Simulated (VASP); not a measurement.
All values below come from LDA (Ceperley-Alder, Perdew-Zunger), VASP's LDA PAW potentials (set 64) (plane waves; VASP).

VASP ran on this input.

**INCAR**
```
SYSTEM = InP
PREC = Accurate
ENCUT = 400
EDIFF = 1E-6
NELM = 100
ALGO = Normal
LREAL = .FALSE.
LASPH = .TRUE.
ISMEAR = 0
SIGMA = 0.05
LMAXMIX = 4
LWAVE = .TRUE.
LCHARG = .FALSE.
LORBIT = 11
ISIF = 2
```

### KPOINTS
```
Automatic mesh
0
G
6 6 4
0 0 0
```

**KPOINTS_OPT**
```
k-points along high-symmetry lines
15
Line-mode
Reciprocal
  0.000000   0.000000   0.000000 ! GAMMA
  0.500000   0.500000   0.000000 ! S

  0.000000   0.000000   0.000000 ! GAMMA
  0.000000   0.000000   0.500000 ! Z

  0.000000   0.000000   0.000000 ! GAMMA
  0.500000   0.000000   0.000000 ! X

  0.000000   0.000000   0.000000 ! GAMMA
  0.000000   0.500000   0.000000 ! Y

  0.000000   0.000000   0.000000 ! GAMMA
  0.500000   0.000000   0.500000 ! U

  0.000000   0.000000   0.000000 ! GAMMA
  0.000000   0.500000   0.500000 ! T

  0.500000   0.500000   0.000000 ! S
  0.500000   0.500000   0.500000 ! R

  0.000000   0.000000   0.500000 ! Z
  0.500000   0.500000   0.500000 ! R
```

### POSCAR
```
InP
11.888920
  0.3400909074   0.0000000000   0.0000000000
  0.0000000000   0.3400909074   0.0000000000
  0.0000000000   0.0000000000   0.5000000187
In P
2 2
Cart
  0.0000000000   0.0000000000   0.0000000000
  0.1700454537   0.1700454537   0.2500000093
  0.1700454537   0.0000000000   0.1250000047
  0.0000000000   0.1700454537   0.3750000140
```

POTCAR, in this order: In_d P (LDA.64 set). Program: vasp_std.

Output of the run:

OSZICAR:
```
       N       E                     dE             d eps       ncg     rms          rms(c)
DAV:   1     0.271287769735E+03    0.27129E+03   -0.14633E+04  1320   0.158E+03
DAV:   2     0.694384463301E+01   -0.26434E+03   -0.26009E+03  1356   0.385E+02
DAV:   3    -0.192329553951E+02   -0.26177E+02   -0.25868E+02  1640   0.142E+02
DAV:   4    -0.201740133533E+02   -0.94106E+00   -0.93949E+00  1638   0.291E+01
DAV:   5    -0.202264305399E+02   -0.52417E-01   -0.52413E-01  2024   0.575E+00    0.879E+00
DAV:   6    -0.194088622403E+02    0.81757E+00   -0.17656E+00  1842   0.191E+01    0.503E+00
DAV:   7    -0.193280847931E+02    0.80777E-01   -0.65721E-01  2028   0.531E+00    0.162E+00
DAV:   8    -0.193159250998E+02    0.12160E-01   -0.85858E-02  2034   0.356E+00    0.726E-01
DAV:   9    -0.193150150272E+02    0.91007E-03   -0.14242E-02  1830   0.195E+00    0.250E-01
DAV:  10    -0.193146284824E+02    0.38654E-03   -0.15987E-03  2064   0.588E-01    0.114E-01
DAV:  11    -0.193146341151E+02   -0.56327E-05   -0.38890E-04  2106   0.187E-01    0.128E-01
DAV:  12    -0.193146303195E+02    0.37955E-05   -0.52010E-05  1762   0.527E-02    0.299E-02
DAV:  13    -0.193146308936E+02   -0.57407E-06   -0.37585E-06  1244   0.133E-02
   1 F= -.19314631E+02 E0= -.19314631E+02  d E =-.493217E-11
       N       E                     dE             ncg
       N       E                     dE             ncg
       N       E                     dE             ncg
       N       E                     dE             ncg
```

OUTCAR:
```
------------------------ aborting loop because EDIFF is reached ----------------------------------------
  FORCE on cell =-STRESS in cart. coord.  units (eV):
  Direction    XX          YY          ZZ          XY          YZ          ZX
  --------------------------------------------------------------------------------------
  Total        1.1825710      1.1825710      0.0127938      0.0000000      0.0000000     -0.0000000
  in kB       19.4962251     19.4962251      0.2109218      0.0000000      0.0000000     -0.0000000
  external PRESSURE =      13.0677907 kB  Pullay stress =       0.0000000 kB
  volume of cell :       97.18
      direct lattice vectors                 reciprocal lattice vectors
     4.043313591  0.000000000  0.000000000     0.247321900  0.000000000  0.000000000
     0.000000000  4.043313591  0.000000000     0.000000000  0.247321900  0.000000000
     0.000000000  0.000000000  5.944460222     0.000000000  0.000000000  0.168223853
  FREE ENERGIE OF THE ION-ELECTRON SYSTEM (eV)
  ---------------------------------------------------
  free  energy   TOTEN  =       -19.3146308936 eV

  energy  without entropy=      -19.3146308936  energy(sigma->0) =      -19.31463089

 total charge

# of ion       s       p       d       tot
------------------------------------------
    1        0.847   0.821   9.902  11.570
    2        0.847   0.821   9.902  11.570
    3        1.032   1.505   0.000   2.537
    4        1.032   1.505   0.000   2.537
--------------------------------------------------
tot          3.758   4.651  19.803  28.212
```
(Selected blocks of OUTCAR.)

The compound is InP in the zinc blende structure. This cell is a film held at an in-plane strain of -2 % and -2 %.
